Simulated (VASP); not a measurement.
OSZICAR of a VASP run on Au:

File OSZICAR:
```
       N       E                     dE             d eps       ncg     rms           ort
SDA:   1    -0.135394718719E+00   -0.13539E+00    0.00000E+00    10   0.920E-08   0.000E+00
CGA:   2    -0.135394721279E+00   -0.25599E-08   -0.29531E-08    10   0.827E-09  -0.143E-08
   1 F= -.13539472E+00 E0= -.13539472E+00  d E =-.426908E-15  mag=     1.0000
```

**Question.** Which electronic solver shows in the log?

**Answer.** It is steepest descent (the opening step of the all-band solvers) and then all-band conjugate gradients (ALGO = All or Conjugate). The INCAR had ALGO = All.

**Question.** How was spin treated?

**Answer.** Collinear spin (ISPIN = 2): the summary line carries one mag value, 1.00 μB in the cell.

**Question.** Can the final energy be trusted as converged?

**Answer.** The run converged. It stopped with EDIFF = 1E-6, NELM = 200 (LDA (Ceperley-Alder, Perdew-Zunger), plane waves, VASP's LDA PAW potentials (set 64)). It started from saved orbitals (WAVECAR), so two steps were enough.

The cell is a free atom in a box. The total moment is imposed (NUPDOWN = 1) and fits gold's ground configuration, 5d¹⁰6s¹, with one unpaired electron.
